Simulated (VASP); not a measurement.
VASP runs on AlAs (space group F-43m) share one base input (PBE GGA, plane waves, VASP's PBE PAW potentials (set 64)) and change the settings named in each case.

### INCAR
```
# general
SYSTEM  = AlAs
PREC    = Accurate
ENCUT   = 300
LREAL   = .FALSE.
LASPH   = .TRUE.

# electronic loop
EDIFF   = 1E-6
NELM    = 100
ALGO    = Normal
LMAXMIX = 4

# smearing
ISMEAR  = 0
SIGMA   = 0.01

# functional
GGA     = PE

# ions
ISIF    = 2

# output
LWAVE   = .FALSE.
LCHARG  = .FALSE.
```

File KPOINTS:
```
Regular mesh
0
Gamma
10 10 10
0 0 0
```

**POSCAR**
```
AlAs
1
    0.0000000000     2.8271160000     2.8271160000
    2.8271160000     0.0000000000     2.8271160000
    2.8271160000     2.8271160000     0.0000000000
Al As
1 1
Direct
  0.0000000000   0.0000000000   0.0000000000
  0.7500000000   0.7500000000   0.7500000000
```

POTCAR, in this order: Al As (PBE.64 set). Program: vasp_std.

| change | E (eV/atom) | P (GPa) | gap on the mesh (eV) |
|---|---|---|---|
| base run | -4.6840 | 3.03 | 1.43 |
| GGA = PS | -5.0298 | 1.06 | 1.31 |
| GGA_COMPAT = .FALSE., LNONCOLLINEAR = .TRUE., LSORBIT = .TRUE., MAGMOM = 0.0 0.0 0.0 0.0 0.0 0.0, program vasp_ncl | -4.6896 | 3.05 | 1.33 |
| KPOINTS 2×2×2 Γ-centred mesh | -3.6881 | 8.30 | 1.26 |
 Energies of different potentials or functionals have different zeros.

The structure comes from a computed database's AlAs entry; how it stands against other phases isn't given here. The cell was not relaxed at this level.
